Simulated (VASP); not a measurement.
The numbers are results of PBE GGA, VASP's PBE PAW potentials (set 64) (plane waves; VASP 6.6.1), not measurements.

VASP input:

**POSCAR**
```
MgSe
1
    0.0000000000     2.7518329873     2.7518329873
    2.7655921522     0.0000000000     2.7518329873
    2.7655921522     2.7518329873     0.0000000000
Mg Se
1 1
Direct
  0.0000000000   0.0000000000   0.0000000000
  0.5000000000   0.5000000000   0.5000000000
```

INCAR:
```
! general
SYSTEM  = MgSe
PREC    = Accurate
ENCUT   = 480
LREAL   = .FALSE.   ! projection in real space or not
LASPH   = .TRUE.   ! aspherical one-centre terms

! electronic loop
EDIFF   = 1E-7
NELM    = 100   ! most electronic steps
ALGO    = Normal   ! blocked Davidson
LMAXMIX = 4

! smearing
ISMEAR  = 0   ! Gaussian
SIGMA   = 0.05

! functional
GGA     = PE

! ions
ISIF    = 2   ! forces and stress, cell fixed

! output
LWAVE   = .FALSE.
LCHARG  = .FALSE.
```

File KPOINTS:
```
K-points
0
Gamma
 8 8 8
```

POTCAR, in this order: Mg Se (PBE.64 set). Program: vasp_std.

### Question
Estimate the energy per atom (σ→0).

### Answer

The energy per atom (σ→0) is -3.745 eV/atom.

### OSZICAR
```
...
DAV:   7    -0.749067011892E+01    0.44079E-01   -0.23461E-01  1200   0.240E+00    0.929E-01
DAV:   8    -0.749005199216E+01    0.61813E-03   -0.96813E-03  1048   0.719E-01    0.207E-01
DAV:   9    -0.749001507078E+01    0.36921E-04   -0.13117E-04  1376   0.857E-02    0.125E-01
DAV:  10    -0.749003548785E+01   -0.20417E-04   -0.17851E-04  1168   0.745E-02    0.274E-02
DAV:  11    -0.749002992123E+01    0.55666E-05   -0.23608E-05  1080   0.240E-02    0.104E-02
DAV:  12    -0.749003004052E+01   -0.11929E-06   -0.21628E-06  1264   0.865E-03    0.177E-03
DAV:  13    -0.749003000476E+01    0.35758E-07   -0.16052E-08   672   0.115E-03
   1 F= -.74900300E+01 E0= -.74900300E+01  d E =-.429881E-17
```

The compound is MgSe in the rock salt structure. This cell was strained or had an atom moved on purpose.
